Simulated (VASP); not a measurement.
Calculation: PBE GGA, VASP's PBE PAW potentials (set 64) (plane waves; VASP).

VASP ran on this input.

File KPOINTS:
```
Automatic mesh
0
Gamma
8 8 5
0 0 0
```

INCAR:
```
SYSTEM = MnSb
PREC = Accurate; ENCUT = 520; LREAL = .FALSE.
LASPH = .TRUE.
EDIFF = 1E-6; NELM = 100; ALGO = Normal
LMAXMIX = 4
ISMEAR = 1; SIGMA = 0.1
GGA = PE
MAGMOM = 2*3.6 2*0.0
ISPIN = 2
IBRION = 2; NSW = 60; ISIF = 3
EDIFFG = -0.02
LWAVE = .FALSE.; LCHARG = .FALSE.; LORBIT = 10
```

File POSCAR:
```
MnSb
1
    2.0447601687    -3.5416285815    -0.0000000000
    2.0447601687     3.5416285815    -0.0000000000
   -0.0000000000    -0.0000000000     5.6457934233
Mn Sb
2 2
Direct
  0.0000000000   0.0000000000   0.5000000000
  0.0000000000   0.0000000000   0.0000000000
  0.3333330000   0.6666670000   0.2500000000
  0.6666670000   0.3333330000   0.7500000000
```

POTCAR, in this order: Mn_pv Sb (PBE.64 set). Program: vasp_std.

Output

### OSZICAR
```
       N       E                     dE             d eps       ncg     rms          rms(c)
DAV:   1     0.315069409336E+03    0.31507E+03   -0.18987E+04  3472   0.138E+03
DAV:   2    -0.107636294194E+02   -0.32583E+03   -0.31468E+03  3192   0.383E+02
DAV:   3    -0.277507007907E+02   -0.16987E+02   -0.16451E+02  3686   0.952E+01
DAV:   4    -0.281408484547E+02   -0.39015E+00   -0.38861E+00  3480   0.138E+01
DAV:   5    -0.281484571944E+02   -0.76087E-02   -0.76072E-02  3580   0.228E+00    0.150E+01
DAV:   6    -0.293953848455E+02   -0.12469E+01   -0.29677E+01  3380   0.546E+01    0.195E+01
DAV:   7    -0.262868616765E+02    0.31085E+01   -0.12264E+01  3268   0.384E+01    0.588E+00
DAV:   8    -0.263728356155E+02   -0.85974E-01   -0.68417E-01  3302   0.465E+00    0.280E+00
DAV:   9    -0.263642614493E+02    0.85742E-02   -0.16578E-01  3352   0.337E+00    0.123E+00
DAV:  10    -0.263668396040E+02   -0.25782E-02   -0.13910E-02  3338   0.823E-01    0.703E-01
DAV:  11    -0.263677122160E+02   -0.87261E-03   -0.18570E-03  3668   0.365E-01    0.332E-01
DAV:  12    -0.263678582807E+02   -0.14606E-03   -0.88481E-04  3580   0.253E-01    0.126E-01
DAV:  13    -0.263678538079E+02    0.44727E-05   -0.13306E-04  3454   0.849E-02    0.820E-02
DAV:  14    -0.263678714779E+02   -0.17670E-04   -0.71813E-05  3502   0.709E-02    0.269E-02
DAV:  15    -0.263678718930E+02   -0.41513E-06   -0.38851E-06  3132   0.169E-02
   1 F= -.26367872E+02 E0= -.26368278E+02  d E =-.263679E+02  mag=     6.3961
       N       E                     dE             d eps       ncg     rms          rms(c)
DAV:   1    -0.264644699260E+02   -0.96598E-01   -0.12244E+00  3280   0.124E+01    0.296E+00
DAV:   2    -0.264726477167E+02   -0.81778E-02   -0.95291E-01  3322   0.113E+01    0.355E+00
DAV:   3    -0.263720837400E+02    0.10056E+00   -0.25675E-01  3298   0.606E+00    0.521E-01
DAV:   4    -0.263709671437E+02    0.11166E-02   -0.15813E-02  3254   0.577E-01    0.335E-01
DAV:   5    -0.263699117095E+02    0.10554E-02   -0.40330E-03  3398   0.620E-01    0.119E-01
DAV:   6    -0.263698962669E+02    0.15443E-04   -0.19673E-04  3280   0.124E-01    0.683E-02
DAV:   7    -0.263698771709E+02    0.19096E-04   -0.34632E-05  3516   0.482E-02    0.188E-02
DAV:   8    -0.263698778935E+02   -0.72262E-06   -0.40525E-06  3070   0.172E-02
   2 F= -.26369878E+02 E0= -.26370133E+02  d E =-.200600E-02  mag=     6.3723
       N       E                     dE             d eps       ncg     rms          rms(c)
DAV:   1    -0.263721309497E+02   -0.22538E-02   -0.27679E-02  3264   0.188E+00    0.453E-01
DAV:   2    -0.263724870549E+02   -0.35611E-03   -0.23125E-02  3366   0.177E+00    0.558E-01
DAV:   3    -0.263700007676E+02    0.24863E-02   -0.59653E-03  3348   0.917E-01    0.694E-02
DAV:   4    -0.263699685220E+02    0.32246E-04   -0.37583E-04  3298   0.954E-02    0.520E-02
DAV:   5    -0.263699430926E+02    0.25429E-04   -0.96108E-05  3398   0.947E-02    0.152E-02
DAV:   6    -0.263699428529E+02    0.23974E-06   -0.36230E-06  2956   0.142E-02
   3 F= -.26369943E+02 E0= -.26370216E+02  d E =-.207096E-02  mag=     6.3758
       N       E                     dE             d eps       ncg     rms          rms(c)
DAV:   1    -0.263731507995E+02   -0.32077E-02   -0.58741E-02  3232   0.212E+00    0.470E-01
DAV:   2    -0.263727527645E+02    0.39804E-03   -0.21928E-02  3370   0.168E+00    0.524E-01
DAV:   3    -0.263704205073E+02    0.23323E-02   -0.62491E-03  3326   0.953E-01    0.131E-01
DAV:   4    -0.263703183500E+02    0.10216E-03   -0.55340E-04  3254   0.137E-01    0.688E-02
DAV:   5    -0.263702762178E+02    0.42132E-04   -0.12644E-04  3532   0.105E-01    0.189E-02
DAV:   6    -0.263702760828E+02    0.13500E-06   -0.74423E-06  2800   0.215E-02
   4 F= -.26370276E+02 E0= -.26370520E+02  d E =-.333230E-03  mag=     6.3844
```

**OUTCAR**
```
------------------------ aborting loop because EDIFF is reached ----------------------------------------
  FORCE on cell =-STRESS in cart. coord.  units (eV):
  Direction    XX          YY          ZZ          XY          YZ          ZX
  --------------------------------------------------------------------------------------
  Total        0.0647254      0.0647254     -0.0413988      0.0000000     -0.0000000     -0.0000000
  in kB        1.2783201      1.2783202     -0.8176229      0.0000000     -0.0000000     -0.0000000
  external PRESSURE =       0.5796725 kB  Pullay stress =       0.0000000 kB
  volume of cell :       81.12
      direct lattice vectors                 reciprocal lattice vectors
     2.044230775 -3.540711645 -0.000000000     0.244590780 -0.141214550  0.000000000
     2.044230775  3.540711645 -0.000000000     0.244590780  0.141214550 -0.000000000
     0.000000000  0.000000000  5.603958471     0.000000000 -0.000000000  0.178445291
 POSITION                                       TOTAL-FORCE (eV/Angst)
 -----------------------------------------------------------------------------------
      0.00000      0.00000      2.80198         0.000000      0.000000     -0.000000
      0.00000      0.00000      0.00000        -0.000000      0.000000     -0.000000
      2.04423      1.18024      1.40099        -0.000000     -0.000000     -0.000000
      2.04423     -1.18024      4.20297         0.000000      0.000000      0.000000
 -----------------------------------------------------------------------------------
    total drift:                               -0.000000      0.000000      0.000000
  FREE ENERGIE OF THE ION-ELECTRON SYSTEM (eV)
  ---------------------------------------------------
  free  energy   TOTEN  =       -26.3702760828 eV

  energy  without entropy=      -26.3710065922  energy(sigma->0) =      -26.37051959

 total charge

# of ion       s       p       d       tot
------------------------------------------
    1        0.284   6.233   5.072  11.589
    2        0.284   6.233   5.072  11.589
    3        1.132   1.288   0.049   2.469
    4        1.132   1.288   0.049   2.469
--------------------------------------------------
tot          2.831  15.041  10.243  28.116

 magnetization (x)

# of ion       s       p       d       tot
------------------------------------------
    1        0.033   0.029   3.174   3.235
    2        0.033   0.029   3.174   3.235
    3        0.004  -0.135   0.007  -0.125
    4        0.004  -0.135   0.007  -0.125
--------------------------------------------------
tot          0.073  -0.213   6.360   6.220

 reached required accuracy - stopping structural energy minimisation
```
(Selected blocks of OUTCAR.)

CONTCAR:
```
MnSb
   1.00000000000000
     2.0442307753929456   -3.5407116453317506   -0.0000000000000000
     2.0442307753929456    3.5407116453317506   -0.0000000000000000
     0.0000000000000000    0.0000000000000000    5.6039584709445895
  Mn              Sb
     2     2
Direct
     0.0000000000000000    0.0000000000000000    0.5000000000000000
     0.0000000000000000    0.0000000000000000    0.0000000000000000
     0.3333330000000032    0.6666669999999968    0.2500000000000000
     0.6666669999999968    0.3333330000000032    0.7500000000000000
```

The moments were started parallel, and other spin orders were not tried in this run.

The compound is MnSb in the NiAs type structure. This run relaxes it. Symmetry was kept, so distortions that lower it aren't found. The start is the result of an earlier pass.
